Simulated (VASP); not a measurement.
# BaFeO3 (Pm-3m) in VASP: a series of runs

Aim: see how the results for BaFeO3 move with the level of theory and the settings. Levels: PBEsol+U, r2SCAN+U. Tasks: single point.

Program: VASP 6.6.1. These are calculated values, not measurements. Logs are shortened: lines on timing, memory, paths and dates and some standing lists are left out, and cuts for length are marked.

### 1 The cell of the first run

Symmetry: Pm-3m, No. 221, cubic system. Conventional cell: a = 3.958 Å, b = 3.958 Å, c = 3.958 Å, α = 90.00°, β = 90.00°, γ = 90.00°. Fe (site symmetry m-3m) has 6 O at 1.98 Å within 2.6 Å. Within 2.6 Å of O (site symmetry 4/mmm) lie 2 Fe at 1.98 Å. Within 3.7 Å of Ba (site symmetry m-3m) lie 12 O at 2.80 Å and 8 Fe at 3.43 Å.

### 2 Single point, PBEsol+U, collinear spin, ferromagnetic start

File INCAR:

```
SYSTEM = BaFeO3
  PREC = Accurate
  ENCUT = 600
  EDIFF = 1E-6
  ISMEAR = -1
  SIGMA = 0.1
  LREAL = .False.
  LASPH = .True.
  NELM = 200
  ALGO = Normal
  ISIF = 2
  LWAVE = .False.
  LCHARG = .False.
  ISPIN = 2
  MAGMOM = 3.5 0 0 0 0
  LORBIT = 11
  LMAXMIX = 4
  LDAU = .True.
  LDAUTYPE = 2
  LDAUL = 2 -1 -1
  LDAUU = 1.61 0 0
  LDAUJ = 0 0 0
  LDAUPRINT = 1
  GGA = PS
  NBANDS = 30
  GGA_COMPAT = .False.
```

File KPOINTS:

```
Automatic mesh
0
Gamma
  5 5 5
  0 0 0
```

File POSCAR:

```
BaFeO3
1.0
    3.9576076700      0.0000000000      0.0000000000
    0.0000000000      3.9576076700      0.0000000000
    0.0000000000      0.0000000000      3.9576076700
Fe O Ba
1 3 1
Direct
    0.0000000000      0.0000000000      0.0000000000
    0.5000000000      0.0000000000      0.0000000000
    0.0000000000      0.5000000000      0.0000000000
    0.0000000000      0.0000000000      0.5000000000
    0.5000000000      0.5000000000      0.5000000000
```

Potentials or basis: VASP PAW PBE potentials, release 64 (Fe, O, Ba_sv).

The run is started by

```sh
$ cat potpaw_PBE.64/Fe/POTCAR potpaw_PBE.64/O/POTCAR potpaw_PBE.64/Ba_sv/POTCAR > POTCAR
$ mpirun -np 1 vasp_std > vasp.out
```

OUTCAR:

```text
SYSTEM = BaFeO3
   PREC = Accurate
   ENCUT = 600
   EDIFF = 1E-6
   ISMEAR = -1
   LREAL = .False.
   LASPH = .True.
   NELM = 200
   ISIF = 2
   ISPIN = 2
   LORBIT = 11
   GGA = PS

 ion  position               nearest neighbor table
   1  0.000  0.000  0.000-   2 1.98   3 1.98   4 1.98   4 1.98   3 1.98   2 1.98   5 3.43   5 3.43
                             5 3.43   5 3.43   5 3.43   5 3.43   5 3.43   5 3.43
   2  0.500  0.000  0.000-   1 1.98   1 1.98   5 2.80   5 2.80   5 2.80   5 2.80
   3  0.000  0.500  0.000-   1 1.98   1 1.98   5 2.80   5 2.80   5 2.80   5 2.80
   4  0.000  0.000  0.500-   1 1.98   1 1.98   5 2.80   5 2.80   5 2.80   5 2.80
   5  0.500  0.500  0.500-   2 2.80   3 2.80   4 2.80   2 2.80   3 2.80   2 2.80   4 2.80   2 2.80
                             3 2.80   4 2.80   3 2.80   4 2.80   1 3.43   1 3.43   1 3.43   1 3.43

  LATTYP: Found a simple cubic cell.
 ALAT       =     3.9576076700

  Lattice vectors:

 A1 = (   3.9576076700,   0.0000000000,   0.0000000000)
 A2 = (   0.0000000000,   3.9576076700,   0.0000000000)
 A3 = (   0.0000000000,   0.0000000000,   3.9576076700)

Analysis of symmetry for initial positions (statically):
=====================================================================
 Subroutine PRICEL returns:
 Original cell was already a primitive cell.

 Routine SETGRP: Setting up the symmetry group for a
 simple cubic supercell.

 Subroutine GETGRP returns: Found 48 space group operations
 (whereof 48 operations were pure point group operations)
 out of a pool of 48 trial point group operations.

The static configuration has the point symmetry O_h .

Analysis of symmetry for dynamics (positions and initial velocities):
=====================================================================
 Subroutine PRICEL returns:
 Original cell was already a primitive cell.

 Routine SETGRP: Setting up the symmetry group for a
 simple cubic supercell.

 Subroutine GETGRP returns: Found 48 space group operations
 (whereof 48 operations were pure point group operations)
 out of a pool of 48 trial point group operations.

The dynamic configuration has the point symmetry O_h .

Analysis of structural, dynamic, and magnetic symmetry:
=====================================================================
 Subroutine PRICEL returns:
 Original cell was already a primitive cell.

 Routine SETGRP: Setting up the symmetry group for a
 simple cubic supercell.

 Subroutine GETGRP returns: Found 48 space group operations
 (whereof 48 operations were pure point group operations)
 out of a pool of 48 trial point group operations.

The overall configuration has the point symmetry O_h .

 Subroutine INISYM returns: Found 48 space group operations
 (whereof 48 operations are pure point group operations),
 and found     1 'primitive' translations

----------------------------------------------------------------------------------------

                                     Primitive cell

  volume of cell :      61.9867

  direct lattice vectors                    reciprocal lattice vectors
     3.957607670  0.000000000  0.000000000     0.252677901  0.000000000  0.000000000
     0.000000000  3.957607670  0.000000000     0.000000000  0.252677901  0.000000000
     0.000000000  0.000000000  3.957607670     0.000000000  0.000000000  0.252677901

  length of vectors
     3.957607670  3.957607670  3.957607670     0.252677901  0.252677901  0.252677901

  position of ions in fractional coordinates (direct lattice)
     0.000000000  0.000000000  0.000000000
     0.500000000  0.000000000  0.000000000
     0.000000000  0.500000000  0.000000000
     0.000000000  0.000000000  0.500000000
[... 84 lines left out ...]
   IMIX   =      4    mixing-type and parameters
     AMIX     =   0.40;   BMIX     =  1.00
     AMIX_MAG =   1.60;   BMIX_MAG =  1.00
  volume/ion in A,a.u.               =      12.40        83.66
  Fermi-wavevector in a.u.,A,eV,Ry     =   1.365871  2.581121 25.383067  1.865603
  Thomas-Fermi vector in A             =   2.492061
   LORBIT       =     11    0 simple, 1 ext, 2 COOP (PROOUT), +10 PAW based schemes
 LDA+U is selected, type is set to LDAUTYPE =  2
   angular momentum for each species LDAUL =     2   -1   -1
   U (eV)           for each species LDAUU =   1.6  0.0  0.0
   J (eV)           for each species LDAUJ =   0.0  0.0  0.0
   GGA     = PS    functional components
   LHFCALC =     F    Hartree Fock is set to
   AEXX    =    0.0000 exact exchange contribution
   IVDW    =     0    specifies the selected vdW correction
   LEPSILON=     F    determine dielectric tensor
   LRPA    =     F    only Hartree local field effects (RPA)
 spin polarized calculation
  energy-cutoff  :      600.00
  volume of cell :       61.99
 maximum number of plane-waves:      2103
 NGX is ok and might be reduce to    32
   NGX = 15   NGY = 15   NGZ = 15

atom =   1  type =  1  l = 2

 onsite density matrix

spin component  1

  0.9742  0.0000  0.0000 -0.0000 -0.0000
  0.0000  0.9742 -0.0000 -0.0000  0.0000
  0.0000 -0.0000  0.8519 -0.0000  0.0000
 -0.0000 -0.0000 -0.0000  0.9742  0.0000
 -0.0000  0.0000  0.0000  0.0000  0.8519

spin component  2

  0.2222 -0.0000 -0.0000  0.0000  0.0000
 -0.0000  0.2222  0.0000  0.0000  0.0000
 -0.0000  0.0000  0.3183  0.0000  0.0000
  0.0000  0.0000  0.0000  0.2222 -0.0000
  0.0000  0.0000  0.0000 -0.0000  0.3183

 occupancies and eigenvectors

  o =  0.2222  v =  0.0000  0.0000  0.0000  0.0000  0.0000  0.0000 -0.0063  0.0000 -1.0000 -0.0000      0.0000  0.0000  0.0000  0.0000  0.0000  0.0000  0.0000  0.0000  0.0000  0.0000
  o =  0.2222  v =  0.0000  0.0000  0.0000  0.0000  0.0000  0.0000  1.0000  0.0000 -0.0063  0.0000      0.0000  0.0000  0.0000  0.0000  0.0000  0.0000  0.0000  0.0000  0.0000  0.0000
  o =  0.2222  v =  0.0000  0.0000  0.0000  0.0000  0.0000  1.0000  0.0000  0.0000  0.0000  0.0000      0.0000  0.0000  0.0000  0.0000  0.0000  0.0000  0.0000  0.0000  0.0000  0.0000
  o =  0.3183  v =  0.0000  0.0000  0.0000  0.0000  0.0000  0.0000  0.0000  0.0309  0.0000 -0.9995      0.0000  0.0000  0.0000  0.0000  0.0000  0.0000  0.0000  0.0000  0.0000  0.0000
  o =  0.3183  v =  0.0000  0.0000  0.0000  0.0000  0.0000  0.0000  0.0000 -0.9995 -0.0000 -0.0309      0.0000  0.0000  0.0000  0.0000  0.0000  0.0000  0.0000  0.0000  0.0000  0.0000
  o =  0.8519  v =  0.0000 -0.0000 -1.0000  0.0000 -0.0074  0.0000  0.0000  0.0000  0.0000  0.0000      0.0000  0.0000  0.0000  0.0000  0.0000  0.0000  0.0000  0.0000  0.0000  0.0000
  o =  0.8519  v =  0.0000  0.0000  0.0074  0.0000 -1.0000  0.0000  0.0000  0.0000  0.0000  0.0000      0.0000  0.0000  0.0000  0.0000  0.0000  0.0000  0.0000  0.0000  0.0000  0.0000
  o =  0.9742  v =  0.0000  0.0583  0.0000  0.9983  0.0000  0.0000  0.0000  0.0000  0.0000  0.0000      0.0000  0.0000  0.0000  0.0000  0.0000  0.0000  0.0000  0.0000  0.0000  0.0000
  o =  0.9742  v =  1.0000  0.0000  0.0000  0.0000  0.0000  0.0000  0.0000  0.0000  0.0000  0.0000      0.0000  0.0000  0.0000  0.0000  0.0000  0.0000  0.0000  0.0000  0.0000  0.0000
  o =  0.9742  v =  0.0000  0.9983 -0.0000 -0.0583  0.0000  0.0000  0.0000  0.0000  0.0000  0.0000      0.0000  0.0000  0.0000  0.0000  0.0000  0.0000  0.0000  0.0000  0.0000  0.0000

 number of electron      35.9999995 magnetization       3.9152761

 Free energy of the ion-electron system (eV)
  ---------------------------------------------------
  ext. energy  EPLUGINS =         0.00000000
  ---------------------------------------------------
  free energy    TOTEN  =       -35.30454545 eV

  energy without entropy =      -35.25258729  energy(sigma->0) =      -35.27856637

 E-fermi :   2.9744     XC(G=0): -11.5805

 val. band max:        2.9568114523   @ k =   0.0000   0.0000   0.0000
 cond. band min:       2.9787818069   @ k =   0.2000   0.0000   0.0000
 fundamental gap:      0.0219703546
 Fermi energy:         2.9744193970

 spin component 1

 k-point     1 :       0.0000    0.0000    0.0000
  band No.  band energies     occupation
      1     -21.8883      1.00000
      2     -14.7299      1.00000
      3     -13.7293      1.00000
      4     -13.7293      1.00000
      5      -7.1041      1.00000
      6      -7.1041      1.00000
[... 319 lines left out ...]
     29      16.8791      0.00000
     30      18.1077      0.00000
 Fermi energy:         2.9744193970

 spin component 2

 k-point     1 :       0.0000    0.0000    0.0000
  band No.  band energies     occupation
      1     -21.8701      1.00000
      2     -14.4780      1.00000
      3     -13.3757      1.00000
      4     -13.3757      1.00000
      5      -7.0723      1.00000
      6      -7.0723      1.00000
[... 319 lines left out ...]
     29      17.3920      0.00000
     30      18.5207      0.00000

------------------------ aborting loop because EDIFF is reached ----------------------------------------

  FORCE on cell =-STRESS in cart. coord.  units (eV):
  Direction    XX          YY          ZZ          XY          YZ          ZX
  --------------------------------------------------------------------------------------
  -------------------------------------------------------------------------------------
  Total       -1.3229143     -1.3229143     -1.3229143      0.0000000      0.0000000      0.0000000
  in kB      -34.1935399    -34.1935399    -34.1935399      0.0000000      0.0000000      0.0000000
  external PRESSURE =     -34.1935399 kB  Pullay stress =       0.0000000 kB

 VOLUME and BASIS-vectors are now :
 -----------------------------------------------------------------------------
  energy-cutoff  :      600.00
  volume of cell :       61.99
      direct lattice vectors                 reciprocal lattice vectors
     3.957607670  0.000000000  0.000000000     0.252677901  0.000000000  0.000000000
     0.000000000  3.957607670  0.000000000     0.000000000  0.252677901  0.000000000
     0.000000000  0.000000000  3.957607670     0.000000000  0.000000000  0.252677901

 POSITION                                       TOTAL-FORCE (eV/Angst)
 -----------------------------------------------------------------------------------
      0.00000      0.00000      0.00000         0.000000      0.000000      0.000000
      1.97880      0.00000      0.00000         0.000000      0.000000      0.000000
      0.00000      1.97880      0.00000         0.000000      0.000000      0.000000
      0.00000      0.00000      1.97880         0.000000      0.000000      0.000000
      1.97880      1.97880      1.97880         0.000000      0.000000      0.000000
 -----------------------------------------------------------------------------------
    total drift:                                0.000000      0.000000     -0.000000

  FREE ENERGIE OF THE ION-ELECTRON SYSTEM (eV)
  ---------------------------------------------------
  free  energy   TOTEN  =       -35.3045454453 eV

  energy  without entropy=      -35.2525872939  energy(sigma->0) =      -35.27856637

 total charge

# of ion       s       p       d       tot
------------------------------------------
    1        0.396   0.599   5.903   6.898
    2        1.560   3.382   0.000   4.942
    3        1.560   3.382   0.000   4.942
    4        1.560   3.382   0.000   4.942
    5        2.004   5.635   0.346   7.985
--------------------------------------------------
tot          7.081  16.379   6.249  29.709

 magnetization (x)

# of ion       s       p       d       tot
------------------------------------------
    1        0.024   0.020   3.324   3.368
    2        0.011   0.118   0.000   0.128
    3        0.011   0.118   0.000   0.128
    4        0.011   0.118   0.000   0.128
    5        0.001   0.008   0.007   0.016
--------------------------------------------------
tot          0.057   0.381   3.331   3.769
```

It took 68 s on 1 thread of Intel Xeon 8481C, shared host; peak memory 0.22 GiB.

What came out:

| Quantity | Value |
| --- | --- |
| Free energy | -35.3045 eV |
| Pressure | -3.4 GPa |
| Net moment | 3.92 μB per cell |
| Site moments | Fe +3.37; O +0.13; Ba +0.02 μB |
| Valence electrons inside the program's atomic spheres | Fe 6.90; O 4.94; Ba 7.99 |

Levels at points of the mesh, in eV from the Fermi level:
Spin up:
```csv
k point,band 17,band 18,band 19,band 20,band 21,band 22,band 23,band 24
"(0.00, 0.00, 0.00)",-1.61,-1.61,-0.64,-0.64,-0.64,4.81,4.81,6.56
```
Spin down:
| k point | band 12 | band 13 | band 14 | band 15 | band 16 | band 17 | band 18 | band 19 | band 20 | band 21 |
| --- | --- | --- | --- | --- | --- | --- | --- | --- | --- | --- |
| (0.00, 0.00, 0.00) | -1.27 | -1.27 | -0.38 | -0.38 | -0.38 | -0.02 | -0.02 | -0.02 | 0.82 | 0.82 |

Eigenvalues of the final occupation matrices:
| site | spin | trace | eigenvalues |
| --- | --- | --- | --- |
| site 1 d | 1 | 4.63 | 0.85 0.85 0.97 0.97 0.97 |
| site 1 d | 2 | 1.30 | 0.22 0.22 0.22 0.32 0.32 |

Caveat: the cell stands under tension; the PAW data sets were made with another functional, which shifts forces and pressure a little; spin-orbit coupling is left out, which moves the levels of the heavy elements; a cell with one magnetic atom can't hold antiferromagnetic order, which such compounds often take. The state reached can hang on the start; a lower one may exist.

### 3 Single point, PBEsol+U, collinear spin, ferromagnetic start

File INCAR:

```
SYSTEM = BaFeO3
PREC = Accurate
ENCUT = 600
EDIFF = 1E-6
ISMEAR = 0
SIGMA = 0.1
LREAL = .FALSE.
LASPH = .TRUE.
NELM = 200
ALGO = Normal
ISIF = 2
LWAVE = .FALSE.
LCHARG = .FALSE.
ISPIN = 2
MAGMOM = 3.5 0 0 0 0
LORBIT = 11
LMAXMIX = 4
LDAU = .TRUE.
LDAUTYPE = 2
LDAUL = 2 -1 -1
LDAUU = 1.61 0 0
LDAUJ = 0 0 0
LDAUPRINT = 1
GGA = PS
NBANDS = 30
GGA_COMPAT = .FALSE.
```

File KPOINTS:

```
Automatic mesh
0
G
  5 5 5
  0 0 0
```

POSCAR is that of step 2.

Potentials or basis: VASP PAW PBE potentials, release 64 (Fe, O, Ba_sv).

The run is started by

```sh
$ cat potpaw_PBE.64/Fe/POTCAR potpaw_PBE.64/O/POTCAR potpaw_PBE.64/Ba_sv/POTCAR > POTCAR
$ mpirun -np 1 vasp_std > vasp.out
```

Wall time 64 s (1 thread of Intel Xeon 8481C, shared host); peak memory 0.22 GiB.

The run converged. Its results:

- Free energy: -35.2790 eV
- Pressure: -3.6 GPa
- Net moment: 3.89 μB per cell
- Site moments: Fe +3.36; O +0.12; Ba +0.02 μB
- Valence electrons inside the program's atomic spheres: Fe 6.90; O 4.94; Ba 7.99

Levels at points of the mesh, in eV from the Fermi level:
Spin up:
```csv
k point,band 17,band 18,band 19,band 20,band 21,band 22,band 23,band 24
"(0.00, 0.00, 0.00)",-1.59,-1.59,-0.62,-0.62,-0.62,4.82,4.82,6.57
```
Spin down:
```tsv
k point	band 14	band 15	band 16	band 17	band 18	band 19
(0.00, 0.00, 0.00)	-0.37	-0.37	-0.37	-0.02	-0.02	-0.02
```

Eigenvalues of the final occupation matrices:
| site | spin | trace | eigenvalues |
| --- | --- | --- | --- |
| site 1 d | 1 | 4.62 | 0.85 0.85 0.97 0.97 0.97 |
| site 1 d | 2 | 1.31 | 0.22 0.22 0.22 0.32 0.32 |

Caveat: the cell stands under tension; the PAW data sets were made with another functional, which shifts forces and pressure a little; spin-orbit coupling is left out, which moves the levels of the heavy elements; a cell with one magnetic atom can't hold antiferromagnetic order, which such compounds often take.

### 4 Single point, r2SCAN+U, collinear spin, ferromagnetic start

POSCAR is that of step 3.

File INCAR.step1:

```
SYSTEM = BaFeO3
  PREC = Accurate
  ENCUT = 660
  ISMEAR = -1
  SIGMA = 0.0202
  LREAL = .FALSE.
  LASPH = .TRUE.
  NELM = 200
  ISPIN = 2
  MAGMOM = 3.5 0 0 0 0
  LMAXMIX = 4
  LDAU = .TRUE.
  LDAUTYPE = 2
  LDAUL = 2 -1 -1
  LDAUU = 1.61 0 0
  LDAUJ = 0 0 0
  NBANDS = 30
  GGA = PE
  ALGO = Normal
  EDIFF = 1E-5
  LWAVE = .TRUE.
  LCHARG = .FALSE.
  GGA_COMPAT = .FALSE.
```

File INCAR.step2:

```
SYSTEM = BaFeO3
  PREC = Accurate
  ENCUT = 660
  EDIFF = 1E-6
  ISMEAR = -1
  SIGMA = 0.0202
  LREAL = .FALSE.
  LASPH = .TRUE.
  NELM = 200
  ALGO = Normal
  ISIF = 2
  LWAVE = .FALSE.
  LCHARG = .TRUE.
  ISPIN = 2
  MAGMOM = 3.5 0 0 0 0
  LORBIT = 11
  LMAXMIX = 4
  LDAU = .TRUE.
  LDAUTYPE = 2
  LDAUL = 2 -1 -1
  LDAUU = 1.61 0 0
  LDAUJ = 0 0 0
  LDAUPRINT = 1
  METAGGA = R2SCAN
  LMIXTAU = .TRUE.
  LELF = .TRUE.
  LVHAR = .TRUE.
  NBANDS = 30
  ISTART = 1
  GGA_COMPAT = .FALSE.
```

KPOINTS is that of step 3.

The run is started by

```sh
$ cat potpaw_PBE.64/Fe/POTCAR potpaw_PBE.64/O/POTCAR potpaw_PBE.64/Ba_sv/POTCAR > POTCAR
$ cp INCAR.step1 INCAR
$ mpirun -np 1 vasp_std > vasp.out
$ cp INCAR.step2 INCAR
$ mpirun -np 1 vasp_std > vasp.out
```

Run time: 4 min. Hardware: 1 thread of Intel Xeon 8481C, shared host; peak memory 0.29 GiB.

The run converged. Its results:

```
Free energy                                           : -68.5161 eV
Pressure                                              : 1.1 GPa
Band gap on the k mesh                                : zero (filled and empty bands overlap)
Net moment                                            : 4.00 μB per cell
Site moments                                          : Fe +3.75; O +0.06; Ba +0.01 μB
Valence electrons inside the program's atomic spheres : Fe 6.80; O 5.01; Ba 8.01
```

Levels at points of the mesh, in eV from the Fermi level:
Spin up:
| k point | band 17 | band 18 | band 19 | band 20 | band 21 | band 22 | band 23 | band 24 |
| --- | --- | --- | --- | --- | --- | --- | --- | --- |
| (0.00, 0.00, 0.00) | -1.44 | -1.44 | -0.40 | -0.40 | -0.40 | 5.72 | 5.72 | 7.62 |
Spin down:
| k point | band 12 | band 13 | band 14 | band 15 | band 16 | band 17 | band 18 | band 19 | band 20 | band 21 |
| --- | --- | --- | --- | --- | --- | --- | --- | --- | --- | --- |
| (0.00, 0.00, 0.00) | -1.13 | -1.13 | -0.24 | -0.24 | -0.24 | 0.87 | 0.87 | 0.87 | 1.43 | 1.43 |

Eigenvalues of the final occupation matrices:
```tsv
site	spin	trace	eigenvalues
site 1 d	1	4.75	0.90 0.90 0.98 0.98 0.98
site 1 d	2	1.06	0.16 0.16 0.16 0.30 0.30
```

Caveat: the PAW data sets were made with another functional, which shifts forces and pressure a little; spin-orbit coupling is left out, which moves the levels of the heavy elements; a cell with one magnetic atom can't hold antiferromagnetic order, which such compounds often take. The state reached can hang on the start; a lower one may exist.

### 5 Summary

| level | cutoff (eV) | smearing | gap on the mesh (eV) | pressure (GPa) | moment (μB) |
| --- | --- | --- | --- | --- | --- |
| PBEsol+U | 600 | fermi-dirac 0.1 eV | none | -3.4 | 3.92 |
| PBEsol+U | 600 | gaussian 0.1 eV | none | -3.6 | 3.89 |
| r2SCAN+U | 660 | fermi-dirac 0.0202 eV | none | 1.1 | 4.00 |

Alike in all rows: task single point; potentials or basis VASP PAW PBE potentials, release 64 (Fe, O, Ba_sv); spin collinear, ferromagnetic start; Fe d U = 1.61 eV; cell as given; k mesh 5 × 5 × 5.

The pressure there spans -3.6 GPa (PBEsol+U) to 1.1 GPa (r2SCAN+U); a positive pressure means that this level wants a larger cell, a negative one a smaller.

Caveats: the PAW data sets were made with another functional, which shifts forces and pressure a little; spin-orbit coupling is left out, which moves the levels of the heavy elements; a cell with one magnetic atom can't hold antiferromagnetic order, which such compounds often take; the cell stands under tension (at least some runs).

Total energies depend on the potentials used, so only differences within one code and one set of settings carry meaning.

The gap in the log of VASP goes by the Fermi energy; the results here count the filled bands.